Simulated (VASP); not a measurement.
Given:

```yaml
crystal:
  lattice:
    - [2.11610, -3.68260, 0.00000]
    - [2.11610, 3.68260, 0.00000]
    - [0.00000, 0.00000, 6.76945]
  atoms:
    - { symbol: Mg, position: [0.00000, 0.00000, 0.00000] }
    - { symbol: I, position: [0.33333, 0.66667, 0.24200] }
    - { symbol: I, position: [0.68242, 0.34909, 0.75800] }
```

These are PBE GGA, VASP's PBE PAW potentials (set 64) (plane waves; VASP) values and carry that method's errors. Run with 400 eV cut-off, 6×6×3 Γ-centred mesh, Gaussian smearing of 0.050 eV, potentials Mg I.

What does the run give for the energy per atom (σ→0), largest force?

```json
{
  "energy per atom (σ→0)": "-2.565 eV/atom",
  "largest_force": "0.101 eV/Å"
}
```

Total energies compare only between runs with the same potentials, cut-off and functional.

The compound is MgI2 in the 1T layered structure. The cell was not relaxed at this level, atoms are displaced from their ideal sites.
